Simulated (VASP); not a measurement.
Here is a VASP 6.6.1 calculation.

The input INCAR:

```
ALGO     = Normal         # electronic algorithm
DIPOL    = 0.5 0.5 0.500
EDIFF    = 1E-7           # SCF threshold, eV
ENCUT    = 520            # plane-wave cutoff, eV
GGA      = PE             # functional
IDIPOL   = 3            
ISIF     = 2              # what is computed and relaxed
ISMEAR   = 0              # smearing method
IVDW     = 12             # dispersion correction
LASPH    = True           # aspherical terms in the spheres
LCHARG   = False          # write CHGCAR
LDIPOL   = True         
LREAL    = False          # projectors in reciprocal space
LWAVE    = False          # write WAVECAR
NBANDS   = 18             # bands
NELM     = 100            # most SCF steps
PREC     = Accurate       # precision mode
SIGMA    = 0.1            # smearing width, eV
```

File KPOINTS:

```
k-points
0
Gamma
  6 6 1
```

POSCAR

```
TaTeSe
1.0
    3.5219494597      0.0000000000      0.0000000000
   -1.7609747298      3.0500977029      0.0000000000
    0.0000000000      0.0000000000     32.0000000000
Ta Se Te
1 1 1
Direct
    0.0000000000      0.0000000000      0.5030042129
    0.3333333333      0.6666666667      0.5538311947
    0.6666666667      0.3333333333      0.4431645924
```

Potentials or basis: VASP PAW PBE potentials, release 64 (Ta_pv, Se, Te).

Run with:

```console
$ cat potpaw_PBE.64/Ta_pv/POTCAR potpaw_PBE.64/Se/POTCAR potpaw_PBE.64/Te/POTCAR > POTCAR
$ mpirun -np 1 vasp_std > vasp.out
```

Question: Predict the largest force.

Answer: 0.025 eV/Å.

Question: Estimate the band gap on the k mesh.

Answer: None (metal or under the smearing width).

Question: Estimate the dispersion energy per atom.

Answer: -0.345 eV.

Forces in eV/Å, atoms in the order of the input:
```
Ta   0.000  0.000 -0.005
Se   0.000  0.000  0.025
Te   0.000  0.000 -0.019
```

The run has no spin-orbit coupling, so splittings on Ta, Te are missing.

The PBE+D3(BJ) single point behind this (3 atoms in its input) took 84 s of wall time on one MPI rank of Intel Xeon Platinum 8559C (Emerald Rapids). The host was shared, so the time is rough.
